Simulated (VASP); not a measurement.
# Rb16Li (a cell with a defect) in VASP: further runs

The runs below take Rb16Li (a cell with a defect) through single point, with PBE.

Program: VASP 6.6.1. These are calculated values, not measurements. Logs are shortened: lines on timing, memory, paths and dates and some standing lists are left out, and cuts for length are marked.

### 1 The cell of the first run

The cell holds a defect, 17 atoms: a = 11.180 Å, b = 11.180 Å, c = 11.180 Å, α = 90.00°, β = 90.00°, γ = 90.00°.

### 2 Single point, PBE

INCAR

```
  ALGO = Normal
  EDIFF = 1E-6
  ENCUT = 520
  GGA = PE
  ISIF = 2
  ISMEAR = -1
  LASPH = T
  LCHARG = F
  LREAL = Auto
  LWAVE = F
  NBANDS = 88
  NELM = 100
  PREC = Accurate
  SIGMA = 0.1
```

KPOINTS

```
k-points
0
Gamma
  1 1 1
```

POSCAR

```
Rb16Li
1.0
   11.1800000000      0.0000000000      0.0000000000
    0.0000000000     11.1800000000      0.0000000000
    0.0000000000      0.0000000000     11.1800000000
Rb Li
16 1
Direct
    0.0089534884      0.0071288014     -0.0272093023
    0.5811001789     -0.0399463327      0.0933810376
   -0.0021556351      0.4560017889     -0.0791860465
   -0.0132379249     -0.0042665474      0.5579516995
    0.2623166369      0.2200178891      0.1731842576
    0.4411270125      0.4919588551      0.0243649374
    0.4359123435     -0.0093828265      0.5585599284
    0.7075223614      0.2932558140      0.2482289803
    0.0100089445      0.5605813953      0.3920304114
    0.2944275492      0.8279069767      0.2967352415
    0.2481753131      0.1516905188      0.8194186047
    0.4532468694      0.4632468694      0.6298211091
    0.9332021467      0.7519946333      0.1366994633
    0.7650715564      0.2625581395      0.7307245081
    0.1347406082      0.7629874776      0.6989624329
    0.7339982111      0.8255008945      0.7335062612
    0.6920483005     -0.2440071556      0.3955724508
```

Potentials or basis: VASP PAW PBE potentials, release 64 (Rb_sv, Li_sv).

Command:

```console
$ cat potpaw_PBE.64/Rb_sv/POTCAR potpaw_PBE.64/Li_sv/POTCAR > POTCAR
$ mpirun -np 1 vasp_gam > vasp.out
```

OUTCAR:

```text
EDIFF = 1E-6
   ENCUT = 520
   GGA = PE
   ISIF = 2
   ISMEAR = -1
   LASPH = T
   LREAL = Auto
   NELM = 100
   PREC = Accurate

 ion  position               nearest neighbor table
   1  0.009  0.007  0.973-  13 3.49  11 3.56   5 4.33  15 4.34  16 4.55   4 4.65  14 4.79   2 5.00
                             3 5.05  10 5.23   8 5.57
   2  0.581  0.960  0.093-  10 4.20   8 4.34  13 4.60  16 4.62   5 4.68   1 5.00  11 5.28   7 5.46
                             6 5.52  14 5.67
   3  0.998  0.456  0.921-  14 4.00  13 4.16  15 4.50  11 4.55   5 4.86   1 5.05   6 5.11   8 5.22
                             9 5.40  16 5.49
   4  0.987  0.996  0.558-  15 3.46  16 3.93  14 4.33  11 4.49   1 4.65  10 4.89   7 5.02   9 5.21
                            13 5.47   8 5.73
   5  0.262  0.220  0.173-   6 4.00  11 4.03   1 4.33  10 4.61   2 4.68   3 4.86   8 5.11   9 5.33
                             7 5.38
   6  0.441  0.492  0.024-   5 4.00  12 4.42   8 4.48  11 4.94   3 5.11  10 5.11   2 5.52  14 5.52

   7  0.436  0.991  0.559-  10 3.79  11 4.02  16 4.28  15 4.50   4 5.02  14 5.15  12 5.35   5 5.38
                             2 5.46   8 5.72
   8  0.708  0.293  0.248-   2 4.34   6 4.48   9 4.79   5 5.11   3 5.22  14 5.44  12 5.47   1 5.57
                             7 5.72   4 5.73
   9  0.010  0.561  0.392-  13 3.67  17 4.17  15 4.34  10 4.49   8 4.79   4 5.21   5 5.33   3 5.40
                            12 5.73  16 5.73  14 5.74
  10  0.294  0.828  0.297-   7 3.79   2 4.20   9 4.49  13 4.50   5 4.61   4 4.89  15 4.89   6 5.11
                             1 5.23  12 5.80
  11  0.248  0.152  0.819-   1 3.56   7 4.02   5 4.03   4 4.49   3 4.55  12 4.68  15 4.72   6 4.94
                             2 5.28  14 5.63
  12  0.453  0.463  0.630-  14 4.30   6 4.42  11 4.68  15 4.95  16 5.25   7 5.35   8 5.47   9 5.73
                            10 5.80
  13  0.933  0.752  0.137-   1 3.49   9 3.67  17 3.96   3 4.16  10 4.50   2 4.60  16 5.09  15 5.39
                             4 5.47
  14  0.765  0.263  0.731-   3 4.00  12 4.30   4 4.33   1 4.79  16 4.90   7 5.15   8 5.44   6 5.52
                            11 5.63   2 5.67   9 5.74
  15  0.135  0.763  0.699-   4 3.46   1 4.34   9 4.34   3 4.50   7 4.50  16 4.55  11 4.72  10 4.89
                            12 4.95  13 5.39
  16  0.734  0.826  0.734-  17 3.89   4 3.93   7 4.28  15 4.55   1 4.55   2 4.62  14 4.90  13 5.09
                            12 5.25   3 5.49   9 5.73
  17  0.692  0.756  0.396-  16 3.89  13 3.96   9 4.17

  LATTYP: Found a simple cubic cell.
 ALAT       =    11.1800000000

  Lattice vectors:

 A1 = (  11.1800000000,   0.0000000000,   0.0000000000)
 A2 = (   0.0000000000,  11.1800000000,   0.0000000000)
 A3 = (   0.0000000000,   0.0000000000,  11.1800000000)

Analysis of symmetry for initial positions (statically):
=====================================================================
 Subroutine PRICEL returns:
 Original cell was already a primitive cell.

 Routine SETGRP: Setting up the symmetry group for a
 simple cubic supercell.

 Subroutine GETGRP returns: Found  1 space group operations
 (whereof  1 operations were pure point group operations)
 out of a pool of 48 trial point group operations.

The static configuration has the point symmetry C_1 .

Analysis of symmetry for dynamics (positions and initial velocities):
=====================================================================
 Subroutine PRICEL returns:
 Original cell was already a primitive cell.

 Routine SETGRP: Setting up the symmetry group for a
 simple cubic supercell.

 Subroutine GETGRP returns: Found  1 space group operations
 (whereof  1 operations were pure point group operations)
 out of a pool of 48 trial point group operations.

The dynamic configuration has the point symmetry C_1 .

 Subroutine INISYM returns: Found  1 space group operations
 (whereof  1 operations are pure point group operations),
 and found     1 'primitive' translations

----------------------------------------------------------------------------------------

                                     Primitive cell

  volume of cell :    1397.4150

  direct lattice vectors                    reciprocal lattice vectors
    11.180000000  0.000000000  0.000000000     0.089445438  0.000000000  0.000000000
     0.000000000 11.180000000  0.000000000     0.000000000  0.089445438  0.000000000
     0.000000000  0.000000000 11.180000000     0.000000000  0.000000000  0.089445438

  length of vectors
    11.180000000 11.180000000 11.180000000     0.089445438  0.089445438  0.089445438

  position of ions in fractional coordinates (direct lattice)
     0.008953488  0.007128801  0.972790698
     0.581100179  0.960053667  0.093381038
     0.997844365  0.456001789  0.920813954
     0.986762075  0.995733453  0.557951700
     0.262316637  0.220017889  0.173184258
     0.441127012  0.491958855  0.024364937
[... 9 lines left out ...]
     0.733998211  0.825500895  0.733506261
[... 50 lines left out ...]
   NGXF,Y,Z  is equivalent  to a cutoff of  24.98, 24.98, 24.98 a.u.
 SYSTEM =  unknown system
   PREC   = accura    normal or accurate (medium, high low for compatibility)
   ISTART =      0    job   : 0-new  1-cont  2-samecut
   ICHARG =      2    charge: 1-file 2-atom 10-const
   ISPIN  =      1    spin polarized calculation?
   LNONCOLLINEAR =      F non collinear calculations
   LSORBIT =      F    spin-orbit coupling
   LASPH  =      T    aspherical Exc in radial PAW
   ENCUT  =  520.0 eV  38.22 Ry    6.18 a.u.  20.79 20.79 20.79*2*pi/ulx,y,z
   NELM   =    100;   NELMIN=  2; NELMDL= -5     # of ELM steps
   EDIFF  = 0.1E-05   stopping-criterion for ELM
   LREAL  =      T    real-space projection
   EDIFFG = 0.1E-04   stopping-criterion for IOM
   NSW    =      0    number of steps for IOM
   IBRION =     -1    ionic relax: 0-MD 1-quasi-New 2-CG
   NFREE  =      0    steps in history (QN), initial steepest desc. (CG)
   ISIF   =      2    stress and relaxation
   ISYM   =      2    0-nonsym 1-usesym 2-fastsym
   POTIM  = 0.5000    time-step for ionic-motion
   TEBEG  =    0.0;   TEEND  =   0.0 temperature during run
   PSTRESS=    0.0 pullay stress
   NELECT =     147.0000    total number of electrons
   NUPDOWN=      -1.0000    fix difference up-down
   EMIN   =  10.00;   EMAX   =-10.00  energy-range for DOS
   EFERMI =   0.00;   METHOD = LEGACY
   ISMEAR =    -1;   SIGMA  =   0.10  broadening in eV -4-tet -1-fermi 0-gaus
   EFERMI_NEDOS =   21; number of points for ismear=-14 and -15
   IALGO  =     38    algorithm
   IMIX   =      4    mixing-type and parameters
     AMIX     =   0.40;   BMIX     =  1.00
     AMIX_MAG =   1.60;   BMIX_MAG =  1.00
  volume/ion in A,a.u.               =      82.20       554.72
  Fermi-wavevector in a.u.,A,eV,Ry     =   0.772809  1.460397  8.125857  0.597234
  Thomas-Fermi vector in A             =   1.874520
   LORBIT       =      0    0 simple, 1 ext, 2 COOP (PROOUT), +10 PAW based schemes
   GGA     = PE    functional components
   LHFCALC =     F    Hartree Fock is set to
   AEXX    =    0.0000 exact exchange contribution
   IVDW    =     0    specifies the selected vdW correction
   LEPSILON=     F    determine dielectric tensor
   LRPA    =     F    only Hartree local field effects (RPA)
 non-spin polarized calculation
  energy-cutoff  :      520.00
  volume of cell :     1397.42
 maximum number of plane-waves:     18781
 NGX is ok and might be reduce to    84
   NGX = 41   NGY = 41   NGZ = 41

 number of electron     147.0000000 magnetization

 Free energy of the ion-electron system (eV)
  ---------------------------------------------------
  ext. energy  EPLUGINS =         0.00000000
  ---------------------------------------------------
  free energy    TOTEN  =       -12.89565377 eV

  energy without entropy =      -12.26229129  energy(sigma->0) =      -12.57897253

 E-fermi :   0.2797     XC(G=0):  -5.5858

 val. band max:        0.2394518962   @ k =   0.0000   0.0000   0.0000
 cond. band min:       0.3908258793   @ k =   0.0000   0.0000   0.0000
 fundamental gap:      0.1513739831
 Fermi energy:         0.2797142781

 k-point     1 :       0.0000    0.0000    0.0000
  band No.  band energies     occupation
      1     -47.6439      2.00000
      2     -29.0845      2.00000
      3     -28.9944      2.00000
      4     -28.9294      2.00000
      5     -28.9213      2.00000
      6     -28.8961      2.00000
[... 77 lines left out ...]
     84       0.9140      0.00351
     85       1.2940      0.00008
 [bands above 85 left out]

------------------------ aborting loop because EDIFF is reached ----------------------------------------

  FORCE on cell =-STRESS in cart. coord.  units (eV):
  Direction    XX          YY          ZZ          XY          YZ          ZX
  --------------------------------------------------------------------------------------
  -------------------------------------------------------------------------------------
  Total        5.4634408      6.6540067      6.3937280      1.1876602     -0.8041254     -0.0539572
  in kB        6.2639951      7.6290139      7.3305967      1.3616872     -0.9219534     -0.0618635
  external PRESSURE =       7.0745352 kB  Pullay stress =       0.0000000 kB

 VOLUME and BASIS-vectors are now :
 -----------------------------------------------------------------------------
  energy-cutoff  :      520.00
  volume of cell :     1397.42
      direct lattice vectors                 reciprocal lattice vectors
    11.180000000  0.000000000  0.000000000     0.089445438  0.000000000  0.000000000
     0.000000000 11.180000000  0.000000000     0.000000000  0.089445438  0.000000000
     0.000000000  0.000000000 11.180000000     0.000000000  0.000000000  0.089445438

 POSITION                                       TOTAL-FORCE (eV/Angst)
 -----------------------------------------------------------------------------------
      0.10010      0.07970     10.87580        -0.315993      0.259318      0.164906
      6.49670     10.73340      1.04400         0.004201     -0.036885     -0.130852
     11.15590      5.09810     10.29470         0.085513      0.031627      0.066304
     11.03200     11.13230      6.23790        -0.187524      0.506639     -0.723838
      2.93270      2.45980      1.93620        -0.117526      0.033576      0.519463
      4.93180      5.50010      0.27240         0.117466      0.328035     -0.047706
[... 9 lines left out ...]
      8.20610      9.22910      8.20060        -0.234238     -0.333297      0.156580
      7.73710      8.45200      4.42250        -0.065225     -0.025615     -0.039432
 -----------------------------------------------------------------------------------
    total drift:                               -0.000079      0.001911     -0.002995

  FREE ENERGIE OF THE ION-ELECTRON SYSTEM (eV)
  ---------------------------------------------------
  free  energy   TOTEN  =       -12.8956537691 eV

  energy  without entropy=      -12.2622912885  energy(sigma->0) =      -12.57897253
```

It took 93 s on 1 thread of Intel Xeon 6975P-C (Granite Rapids), shared host; peak memory 0.99 GiB.

What came out:

```yaml
Free_energy: -12.8957 eV
Largest_force: 0.903 eV/Å
Band_gap_on_the_k_mesh: zero (an odd number of electrons rules out a gap without spin polarisation)
```

Forces on the atoms (eV/Å):
```
Rb  -0.316  0.259  0.165
Rb   0.004 -0.037 -0.131
Rb   0.086  0.032  0.066
Rb  -0.188  0.507 -0.724
Rb  -0.118  0.034  0.519
Rb   0.117  0.328 -0.048
Rb   0.313  0.153 -0.034
Rb   0.133  0.017  0.135
Rb   0.004 -0.427  0.345
Rb  -0.033 -0.272 -0.200
Rb   0.382  0.308 -0.289
Rb  -0.063  0.178 -0.270
Rb  -0.309 -0.122  0.045
Rb  -0.154 -0.063 -0.020
Rb   0.440 -0.535  0.322
Rb  -0.234 -0.333  0.157
Li  -0.065 -0.026 -0.039
```

Levels at points of the mesh, in eV from the Fermi level:
| k point | band 69 | band 70 | band 71 | band 72 | band 73 | band 74 | band 75 | band 76 | band 77 | band 78 |
| --- | --- | --- | --- | --- | --- | --- | --- | --- | --- | --- |
| (0.00, 0.00, 0.00) | -0.85 | -0.78 | -0.71 | -0.52 | -0.04 | 0.11 | 0.12 | 0.15 | 0.19 | 0.25 |

Caveat: the k points lie up to 0.56 Å⁻¹ apart, too coarse for converged energies and pressures of a metal; the cutoff is under 1.25 times the usual one of these potentials, so pressure, stress and relaxed cells hold a basis-set (Pulay) error; the atoms stand as in a frame of molecular dynamics.

### 3 Single point, PBE

INCAR

```
SYSTEM = Rb16Li
PREC = Accurate ; ENCUT = 520
EDIFF = 1E-7 ; ISMEAR = -1
SIGMA = 0.1 ; LREAL = Auto
LASPH = .True. ; NELM = 60
ALGO = Normal ; ISIF = 2
LWAVE = .False. ; LCHARG = .True.
GGA = PE ; LELF = .True.
LVHAR = .True. ; NBANDS = 88
```

KPOINTS

```
regular mesh
0
Gamma
  1 1 1
  0 0 0
```

POSCAR

```
Rb16Li
1.0
   11.1800000000      0.0000000000      0.0000000000
    0.0000000000     11.1800000000      0.0000000000
    0.0000000000      0.0000000000     11.1800000000
Rb Li
16 1
Direct
   -0.0718604651      0.0097763864     -0.0280858676
    0.6072271914     -0.0422629696      0.0888461538
    0.0111180680      0.4573703041     -0.0806887299
    0.0005187835      0.0210644007      0.5526207513
    0.2375402504      0.2050000000      0.2243291592
    0.4394454383      0.4588014311      0.0717620751
    0.4335778175     -0.0162880143      0.5064400716
    0.7023881932      0.3361896243      0.2713148479
    0.0180858676      0.5709123435      0.4154114490
    0.2689087657      0.8143112701      0.2618694097
    0.3025223614      0.1874060823      0.8293291592
    0.4710644007      0.4635062612      0.6896779964
    0.9328354204      0.7474597496      0.1303846154
    0.7983005367      0.2644543828      0.6634168157
    0.1394633274      0.7538103757      0.6857871199
    0.7086225403      0.7939445438      0.7087209302
    0.6262343470     -0.2959570662      0.3470661896
```

Potentials or basis: VASP PAW PBE potentials, release 64 (Rb_sv, Li_sv).

Command:

```console
$ cat potpaw_PBE.64/Rb_sv/POTCAR potpaw_PBE.64/Li_sv/POTCAR > POTCAR
$ mpirun -np 1 vasp_gam > vasp.out
```

Wall time 1.9 min (1 thread of Intel Xeon 6975P-C (Granite Rapids), shared host); peak memory 0.99 GiB.

Results (log left out):

- Free energy: -13.0021 eV
- Largest force: 0.783 eV/Å
- Band gap on the k mesh: zero (an odd number of electrons rules out a gap without spin polarisation)

Forces in eV/Å, atoms in the order of the input:
```
Rb   0.329  0.660 -0.264
Rb  -0.383  0.032  0.042
Rb   0.000 -0.082  0.057
Rb  -0.003  0.147 -0.475
Rb  -0.213  0.030  0.199
Rb   0.050  0.442 -0.024
Rb   0.291  0.180  0.146
Rb   0.186 -0.090  0.091
Rb  -0.131 -0.434  0.132
Rb   0.119 -0.213 -0.259
Rb  -0.141 -0.338 -0.040
Rb  -0.013  0.278 -0.375
Rb  -0.257 -0.358  0.153
Rb  -0.211  0.145  0.111
Rb   0.375 -0.158  0.459
Rb  -0.026 -0.155 -0.012
Li   0.028 -0.086  0.057
```

Levels at points of the mesh, in eV from the Fermi level:
```
           k point  band 70  band 71  band 72  band 73  band 74  band 75  band 76  band 77
(0.00, 0.00, 0.00)    -0.84    -0.75    -0.62    -0.02     0.10     0.12     0.14     0.22
```

Caveat: the k points lie up to 0.56 Å⁻¹ apart, too coarse for converged energies and pressures of a metal; the cutoff is under 1.25 times the usual one of these potentials, so pressure, stress and relaxed cells hold a basis-set (Pulay) error; the atoms stand as in a frame of molecular dynamics.

### 4 Single point, PBE

INCAR

```
SYSTEM = Rb16Li
PREC     = Accurate       ! precision mode
ENCUT    = 520            ! plane-wave cutoff, eV
EDIFF    = 1E-7           ! SCF threshold, eV
ISMEAR   = -1             ! smearing method
SIGMA    = 0.1            ! smearing width, eV
LREAL    = Auto         
LASPH    = .TRUE.         ! aspherical terms in the spheres
NELM     = 100            ! most SCF steps
ALGO     = Normal         ! electronic algorithm
ISIF     = 2              ! what is computed and relaxed
LWAVE    = .FALSE.        ! write WAVECAR
LCHARG   = .FALSE.        ! write CHGCAR
GGA      = PE             ! functional
NBANDS   = 88             ! bands
```

KPOINTS

```
regular mesh
0
G
  1 1 1
  0 0 0
```

POSCAR

```
Rb16Li
1.0
   11.1800000000      0.0000000000      0.0000000000
    0.0000000000     11.1800000000      0.0000000000
    0.0000000000      0.0000000000     11.1800000000
Rb Li
16 1
Direct
   -0.1227191413      0.0714132379     -0.0513237925
    0.5983363148     -0.0443738819      0.0880322004
    0.0252057245      0.4506708408     -0.0768604651
    0.0115742397      0.0589982111      0.5009838998
    0.1953667263      0.1957066190      0.2929964222
    0.4413595707      0.4650268336      0.1144364937
    0.4595974955     -0.0073703041      0.4676118068
    0.7159212880      0.3649463327      0.2994633274
    0.0164758497      0.5420214669      0.4530590340
    0.2541234347      0.7809481216      0.2040608229
    0.3468246869      0.1944275492      0.8338550984
    0.4859928444      0.4875939177      0.7140697674
    0.9036314848      0.7134615385      0.1379516995
    0.8090339893      0.2793470483      0.6101610018
    0.1816189624      0.7277370304      0.7149284436
    0.6816457961      0.7490071556      0.6850357782
    0.5739445438     -0.3465205725      0.3798211091
```

Command:

```console
$ cat potpaw_PBE.64/Rb_sv/POTCAR potpaw_PBE.64/Li_sv/POTCAR > POTCAR
$ mpirun -np 1 vasp_gam > vasp.out
```

Run time: 1.9 min. Hardware: 1 thread of Intel Xeon 6975P-C (Granite Rapids), shared host; peak memory 0.99 GiB.

It converged, with:

| Quantity | Value |
| --- | --- |
| Free energy | -13.0163 eV |
| Largest force | 0.706 eV/Å |
| Band gap on the k mesh | zero (an odd number of electrons rules out a gap without spin polarisation) |

Forces in eV/Å, atoms in the order of the input:
```
Rb   0.384  0.111 -0.116
Rb  -0.337 -0.109  0.126
Rb   0.005 -0.155  0.004
Rb  -0.095 -0.674  0.187
Rb   0.229  0.374 -0.486
Rb  -0.077  0.085 -0.113
Rb   0.151  0.008  0.146
Rb   0.041 -0.227 -0.307
Rb   0.126  0.037  0.000
Rb   0.077  0.041  0.005
Rb  -0.201 -0.366  0.020
Rb  -0.121 -0.102 -0.214
Rb  -0.331  0.110  0.038
Rb  -0.352  0.117  0.526
Rb   0.121  0.318  0.120
Rb   0.406  0.329  0.094
Li  -0.028  0.102 -0.030
```

Levels at points of the mesh, in eV from the Fermi level:
```tsv
k point	band 70	band 71	band 72	band 73	band 74	band 75
(0.00, 0.00, 0.00)	-0.82	-0.80	-0.77	0.00	0.08	0.13
```

Caveat: the k points lie up to 0.56 Å⁻¹ apart, too coarse for converged energies and pressures of a metal; the cutoff is under 1.25 times the usual one of these potentials, so pressure, stress and relaxed cells hold a basis-set (Pulay) error; the atoms stand as in a frame of molecular dynamics.

### 5 The runs side by side

```tsv
cell	gap on the mesh (eV)	largest force (eV/Å)
as given, atomic positions A	none	0.90
as given, atomic positions B	none	0.78
as given, atomic positions C	none	0.71
```

Alike in all rows: task single point; level PBE; potentials or basis VASP PAW PBE potentials, release 64 (Rb_sv, Li_sv); no spin polarisation; k mesh 1 × 1 × 1; cutoff (eV) 520; smearing fermi-dirac 0.1 eV.

Caveats: all runs use coarse meshes; the cutoff is under 1.25 times the usual one of these potentials, so pressure, stress and relaxed cells hold a basis-set (Pulay) error; the atoms stand as in a frame of molecular dynamics.

Total energies depend on the potentials used, so only differences within one code and one set of settings carry meaning.
